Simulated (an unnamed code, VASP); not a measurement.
# SnTe (puckered SnTe monolayer): VASP beside the unnamed code, part 2 of 2

One calculation is typed for both programs; each brings its own data sets. How far apart do they land? Of the first pair: The structure shown is the start of the unnamed-code relaxation below; VASP solves that cell, so the two are compared at the walk's first step.

VASP 6.6.1 and the unnamed code.

So far: The starting structure; the unnamed code: relaxation, PBE with D3(BJ); VASP: single point, PBE with D3(BJ), start cell, pair 1.

## (3) VASP: single point, PBE with D3(BJ), start cell, pair 1 (continued)

Level of this step: PBE with D3(BJ); plane waves and PAW (Sn_d, Te) (VASP).

Numbers of over 12 decimals in the logs are rounded to 6 here.

OUTCAR, selected parts (step 3):

```text
ion  position               nearest neighbor table
   1  0.060  0.000  0.460-   3 2.86   3 2.86   4 2.93   3 3.64   3 3.64
   2  0.560  0.500  0.540-   4 2.86   4 2.86   3 2.93   4 3.64   4 3.64
   3  0.440  0.500  0.462-   1 2.86   1 2.86   2 2.93   1 3.64   1 3.64
   4  0.940  0.000  0.538-   2 2.86   2 2.86   1 2.93   2 3.64   2 3.64

  LATTYP: Found a simple orthorhombic cell.
 ALAT       =     4.5500000000
 B/A-ratio  =     1.0043956044
 C/A-ratio  =     8.1276483516

 Subroutine GETGRP returns: Found  4 space group operations
 (whereof  2 operations were pure point group operations)

The static configuration has the point symmetry C_1h.
 The point group associated with its full space group is C_2v.

 Found     25 irreducible k-points:

   k-points           NKPTS =     25   k-points in BZ     NKDIM =     25   number of bands    NBANDS=     26

   dimension x,y,z NGX =    30 NGY =   30 NGZ =  250
   dimension x,y,z NGXF=    60 NGYF=   60 NGZF=  500

   ENCUT  =  400.0 eV  29.40 Ry    5.42 a.u.   7.45  7.42 60.31*2*pi/ulx,y,z

   NELECT =      40.0000    total number of electrons

 k-points in reciprocal lattice and weights: Automatic mesh
   0.00000000  0.00000000  0.00000000       0.016
   0.12500000  0.00000000  0.00000000       0.031
   0.25000000  0.00000000  0.00000000       0.031
   0.37500000  0.00000000  0.00000000       0.031
   0.50000000  0.00000000  0.00000000       0.016
   0.00000000  0.12500000  0.00000000       0.031
   0.12500000  0.12500000  0.00000000       0.062
   0.25000000  0.12500000  0.00000000       0.062
   0.37500000  0.12500000  0.00000000       0.062
[...]
0.37500000  0.50000000  0.00000000       0.031
   0.50000000  0.50000000  0.00000000       0.016

 dipolmoment           0.000000      0.000000     -0.000000 electrons x Angstroem

 average (electrostatic) potential at core
       1-109.4647       2-109.4647       3 -96.7300       4 -96.7300

 E-fermi :  -2.1740

 k-point     1 :       0.0000    0.0000    0.0000
  band No.  band energies     occupation
    ...
     16      -5.8506      2.00000
     17      -5.0774      2.00000
     18      -4.7144      2.00000
     19      -3.7983      2.00000
     20      -2.8134      1.99999
     21      -1.4444      0.00000
     22      -0.6841      0.00000
     23      -0.0415      0.00000
     24       1.2018      0.00000
     25       1.3600      0.00000
    ...

 k-point     2 :       0.1250    0.0000    0.0000
  band No.  band energies     occupation
    ...
     16      -5.7560      2.00000
     17      -4.9405      2.00000
     18      -4.6607      2.00000
     19      -3.5722      2.00000
     20      -2.9478      2.00000
     21      -1.3850      0.00000
     22      -0.4464      0.00000
     23      -0.2941      0.00000
     24       0.8628      0.00000
     25       1.3022      0.00000
    ...

 k-point     3 :       0.2500    0.0000    0.0000
  band No.  band energies     occupation
    ...
     16      -5.4871      2.00000
     17      -4.6051      2.00000
     18      -4.5447      2.00000
     19      -3.3134      2.00000
     20      -3.0932      2.00000
     21      -1.1670      0.00000
     22      -0.9992      0.00000
     23      -0.1716      0.00000
     24       0.0174      0.00000
     25       1.0814      0.00000
    ...

 Edisp (eV)   -1.08955

  Total       3.81070     3.48880     0.79421     0.00000     0.00000     0.00000
  in kB       7.93984     7.26913     1.65479     0.00000     0.00000     0.00000
  external pressure =        5.62 kB  Pullay stress =        0.00 kB

  energy-cutoff  :      400.00
  volume of cell :      768.96
      direct lattice vectors                 reciprocal lattice vectors
     4.570000000  0.000000000  0.000000000     0.218818381  0.000000000  0.000000000
     0.000000000  4.550000000  0.000000000     0.000000000  0.219780220  0.000000000
     0.000000000  0.000000000 36.980800000     0.000000000  0.000000000  0.027041059

 POSITION                                       TOTAL-FORCE (eV/Angst)
 -----------------------------------------------------------------------------------
      0.27420      0.00000     17.00000        -0.975170      0.000000     -0.149894
      2.55920      2.27500     19.98080        -0.975170      0.000000      0.149894
      2.01080      2.27500     17.10000         0.975170      0.000000     -0.139467
      4.29580      0.00000     19.88080         0.975170      0.000000      0.139467
 -----------------------------------------------------------------------------------
    total drift:                                0.002792     -0.000000     -0.000006

  FREE ENERGIE OF THE ION-ELECTRON SYSTEM (eV)
  ---------------------------------------------------
  free  energy   TOTEN  =       -15.5925293489 eV

  energy  without entropy=      -15.5925282301  energy(sigma->0) =      -15.59252879

 vacuum level on the upper side and lower side of the slab         1.735         1.735

 total charge
# of ion       s       p       d       tot
------------------------------------------
    1        1.344   0.836   9.981  12.161
    2        1.344   0.836   9.981  12.161
    3        1.380   2.008   0.028   3.416
    4        1.380   2.008   0.028   3.416
--------------------------------------------------
tot          5.447   5.689  20.018  31.154

[... 3 further parts left out ...]
```

## (4) Differences

Known differences besides the potentials themselves: the unnamed code cuts the interaction across the vacuum, VASP repeats the sheet with a dipole correction (LDIPOL); the data sets hold 60 valence electrons in the unnamed code (on its default PAW (the set named soft_2) files) and 40 in VASP; the cutoff is 420 eV in the unnamed code and 400 eV in VASP. Total energies have different zeros and are not compared.

Forces (eV/Å; atoms numbered as in POSCAR):

```tsv
atom	unnamed code x, y, z	VASP x, y, z
Sn1	-0.964, 0.000, -0.136	-0.975, 0.000, -0.150
Sn2	-0.964, 0.000, 0.136	-0.975, 0.000, 0.150
Te3	0.964, 0.000, -0.130	0.975, 0.000, -0.139
Te4	0.964, 0.000, 0.130	0.975, 0.000, 0.139
```

The forces differ by 9.2 meV/Å r.m.s., which is 1.6 % of the r.m.s. force of 0.569 eV/Å (both taken over all components). Where the cell holds vacuum, a pressure given here is an average over it and none of the material.

## (5) the unnamed code: relaxation, PBE with D3(BJ)

This run makes the geometry at which the two programs are then compared.

The structure compared here is the end of the unnamed-code relaxation.

This is the run of step 2 again, met here at its other cell.

## (6) VASP: single point, PBE with D3(BJ), relaxed cell, pair 2

The same cell, functional, mesh and smearing now go to VASP, with its own data sets.

File INCAR:

```
SYSTEM = SnTe
PREC = Accurate
ENCUT = 400
EDIFF = 1E-06
NELM = 120
ISMEAR = -1
SIGMA = 0.05
LREAL = .FALSE.
ALGO = Normal
GGA = PE
IVDW = 12
NBANDS = 26
LORBIT = 11
LWAVE = .FALSE.
LCHARG = .FALSE.
ISIF = 2
LDIPOL = .TRUE.
IDIPOL = 3
DIPOL = 0.5 0.5 0.5
LVHAR = .TRUE.
LASPH = .TRUE.
GGA_COMPAT = .FALSE.
EFERMI = MIDGAP
NELMDL = -8
KPAR = 2
```

File POSCAR:

```
SnTe
1.0
    4.6729716905      0.0000000000      0.0000000000
    0.0000000000      4.5487014557      0.0000000000
    0.0000000000      0.0000000000     36.9807999994
Sn Te
2 2
Direct
    0.0256213993      0.0000000000      0.4630231029
    0.5256213993      0.5000000000      0.5369768971
    0.4743786007      0.5000000000      0.4581099170
    0.9743786007      0.0000000000      0.5418900830
```

File KPOINTS:

```
Automatic mesh
0
Gamma
8 8 1
0 0 0
```

Potentials, in the order of the species: Sn_d and Te (PBE family, release 64).

Run with:

```sh
$ mpirun -np 2 vasp_std
```

The log of the run:

```text
[... set-up lines as in an earlier step ...]
 entering main loop
       N       E                     dE             d eps       ncg     rms          rms(c)
DAV:   1     0.228369169062E+03    0.22837E+03   -0.14363E+04  1772   0.900E+02
DAV:   2     0.863268099640E+01   -0.21974E+03   -0.21732E+03  1616   0.234E+02
DAV:   3    -0.142900529676E+02   -0.22923E+02   -0.22801E+02  1660   0.869E+01
DAV:   4    -0.150408504148E+02   -0.75080E+00   -0.74815E+00  1750   0.191E+01
[...]
DAV:  24    -0.148579299494E+02   -0.30472E-04   -0.18049E-06  1226   0.938E-03    0.114E-01
DAV:  25    -0.148580865317E+02   -0.15658E-03   -0.20909E-05  1330   0.283E-02    0.263E-02
DAV:  26    -0.148580866979E+02   -0.16616E-06   -0.40701E-06  1358   0.894E-03
   1 F= -.15907856E+02 E0= -.15907853E+02  d E =-.708174E-05
```

OUTCAR, selected parts (step 6):

```text
 Edisp (eV)   -1.04977

  Total      -0.00972     0.01402     0.05846     0.00000     0.00000     0.00000
  in kB      -0.01981     0.02858     0.11915     0.00000     0.00000     0.00000
  external pressure =        0.04 kB  Pullay stress =        0.00 kB

 POSITION                                       TOTAL-FORCE (eV/Angst)
 -----------------------------------------------------------------------------------
      0.11973      0.00000     17.12296        -0.005118      0.000000     -0.011033
      2.45621      2.27435     19.85784        -0.005118      0.000000      0.011033
      2.21676      2.27435     16.94127         0.005118      0.000000     -0.011263
      4.55324      0.00000     20.03953         0.005118      0.000000      0.011263
 -----------------------------------------------------------------------------------
    total drift:                               -0.000786      0.000000     -0.000003

  FREE ENERGIE OF THE ION-ELECTRON SYSTEM (eV)
  ---------------------------------------------------
  free  energy   TOTEN  =       -15.9078563071 eV

  energy  without entropy=      -15.9078492253  energy(sigma->0) =      -15.90785277

[... 1 part as in an earlier step ...]

[... 2 further parts left out ...]
[key lines of the parts left out:]
E-fermi :  -2.1022
```

## (7) Differences

What differs besides the data sets and the points named for the pairs above, as far as they apply: the data sets hold 60 valence electrons in the unnamed code (on its default PAW (the set named soft_2) files) and 40 in VASP. Total energies have different zeros and are not compared.

Both answers:

```tsv
quantity	unnamed code	VASP	difference
gap on the k mesh (eV)	0.961	0.955	+0.006
```

The largest component of a force difference here is 11 meV/Å. A gap on the mesh is an upper bound, since the band edges may lie between its points. VASP's last cycles still show a density residual of 3e-03, so its state may not be settled. Where the cell holds vacuum, a pressure given here is an average over it and none of the material.

## (8) Outcome

| Property | Result |
| --- | --- |
| r.m.s. force difference (single point, PBE with D3(BJ), start cell, pair 1) | 1.6 % of the r.m.s. force |
| difference in gap on the k mesh (single point, PBE with D3(BJ), relaxed cell, pair 2) | 0.0059 eV |
| r.m.s. force difference (single point, PBE with D3(BJ), relaxed cell, pair 2) | 7.4 meV/Å |

The r.m.s. force difference is 7.4 meV/Å (single point, PBE with D3(BJ), relaxed cell, pair 2), within the 12 meV/Å picked in this series as the mark of a large difference. The data sets hold unlike numbers of valence electrons (60 in the unnamed code and 40 in VASP), so part of the differences may come from the potentials. Such differences can come from data sets, numerical settings and the points named under the comparisons, not from the functional's error against experiment.

[Lines on the potential files, build, host, timing and source positions are cut from VASP's logs without a mark.]

[Logs are printed without paths, hosts, clocks, repeated set-up lines and the standing remarks that a program may print on its own settings, such as how far it seeks lower states.]

[Hosts, paths, dates, database ids (printed as entryN), source tags and the programs' standing remarks are cut or masked in the printed files.]

[VASP runs that did not converge can be left out without a line of their own.]
